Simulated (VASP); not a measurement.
VASP inputs for CaTiO₃ (cubic perovskite)

INCAR

```
LASPH = .TRUE.
LWAVE = .FALSE.
ISIF = 2
LCHARG = .FALSE.
IBRION = -1
ENCUT = 520
NSW = 0
LREAL = .FALSE.
NELM = 120
NBANDS = 28
PREC = Accurate
EDIFF = 1E-7
ISMEAR = -1
GGA = PE
SIGMA = 0.02
```

KPOINTS

```
KPOINTS created by Atomic Simulation Environment
0
Gamma
6 6 6
0 0 0
```

KPOINTS_OPT

```
special points
4
Reciprocal
0.0000000000 0.0000000000 0.0000000000 1
0.0000000000 0.5000000000 0.0000000000 1
0.5000000000 0.5000000000 0.0000000000 1
0.5000000000 0.5000000000 0.5000000000 1
```

POSCAR

```
Ca Ti O
 1.0000000000000000
     3.8520182937086798   -0.0000000000000000   -0.0000000000000000
    -0.0000000000000000    3.8520182937086798   -0.0000000000000000
    -0.0000000000000000   -0.0000000000000000    3.8520182937086798
 Ca  Ti  O
   1   1   3
Cartesian
  0.0000000000000000 -0.0000000000000000 -0.0000000000000000
  1.9260091468543399  1.9260091468543399  1.9260091468543399
  1.9260091468543399  1.9260091468543399 -0.0000000000000000
  1.9260091468543399 -0.0000000000000000  1.9260091468543399
 -0.0000000000000000  1.9260091468543399  1.9260091468543399
```

VASP ran with the recommended PBE PAW datasets (40 valence electrons in the cell).

Task: Predict the results.

Result: gap between bands v and c 1.91 eV; least direct gap 2.35 eV; pressure 4.8 GPa.

Band v is the last that the valence electrons fill when counted band by band, and c is the next. Levels in eV from the top of v:

```
point    v−1      v     c   c+1
    Γ  -0.45  -0.45  1.91  1.91
    X  -0.74  -0.74  2.10  3.95
    M  -1.72  -0.10  3.95  3.95
    R   0.00   0.00  4.63  4.63
```

Cost: the PBE single point behind this (5 atoms in its input) took 30 s of wall time on one MPI rank of Intel Xeon Platinum 8488C. Launch command: `mpirun -np 1 vasp_std`. The host was shared with other jobs.
